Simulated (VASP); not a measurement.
ScSi:

```xyz
2
Lattice="1.7383 1.0036 3.7684 -1.7383 1.0036 3.7684 0.0000 -2.0072 3.7684" Properties=species:S:1:pos:R:3 pbc="T T T"
Sc    0.0000    0.0000    5.6526
Si    0.0000    0.0000    0.0000
```

The cell was built by a generator and needn't be a form met in nature.

* Program: VASP 6.6.1
* Task: relaxation of cell and atoms
* Functional: LDA
* Potentials or basis: VASP PAW LDA potentials, release 64 (Sc_sv, Si)
* Cutoff: 600 eV
* k mesh: 9 × 9 × 9
* Occupations: gaussian, width 0.05 eV
* Spin: no spin polarisation

At the start: pressure -5.3 GPa; volume 19.72 Å³/atom.

Question: How do energy, volume and symmetry change on relaxing?

Answer: Over 11 steps the energy falls by 27.2 meV/atom and the volume is 18.23 Å³/atom (-7.6 %); space group R-3m (No. 166, to 0.05 Å).

The path:
| step | energy change (eV) | largest force (eV/Å) | pressure (GPa) | volume (Å³) |
| --- | --- | --- | --- | --- |
| 1 | 0.0000 | 0.0000 | -5.27 | 39.45 |
| 2 | -0.0322 | 0.0000 | 3.02 | 35.86 |
| 3 | -0.0426 | 0.0000 | 0.00 | 36.99 |
| 4 | -0.0461 | 0.0000 | 0.03 | 36.88 |
| 5 | -0.0521 | 0.0000 | 0.31 | 36.53 |
| 6 | -0.0428 | 0.0000 | 1.03 | 35.78 |
| 7 | -0.0539 | 0.0000 | 0.46 | 36.36 |
| 8 | -0.0539 | 0.0000 | 0.58 | 36.24 |
| 9 | -0.0541 | 0.0000 | 0.53 | 36.29 |
| 10 | -0.0529 | 0.0000 | -1.02 | 36.85 |
| 11 | -0.0544 | 0.0000 | 0.01 | 36.46 |

Final structure:
```
Sc Si
1.0
     1.65520    0.95563    3.84209
    -1.65520    0.95563    3.84209
     0.00000   -1.91126    3.84209
Sc Si
1 1
Direct
  0.50000 0.50000 0.50000
  0.00000 0.00000 0.00000
```

Cost: the LDA cell relaxation behind this (2 atoms in its input) took 10 min of wall time on one MPI rank of AMD EPYC 7R43 (Zen 3). The command was `mpirun -np 1 vasp_std > vasp.out`. The host was shared with other jobs, which can slow a run.
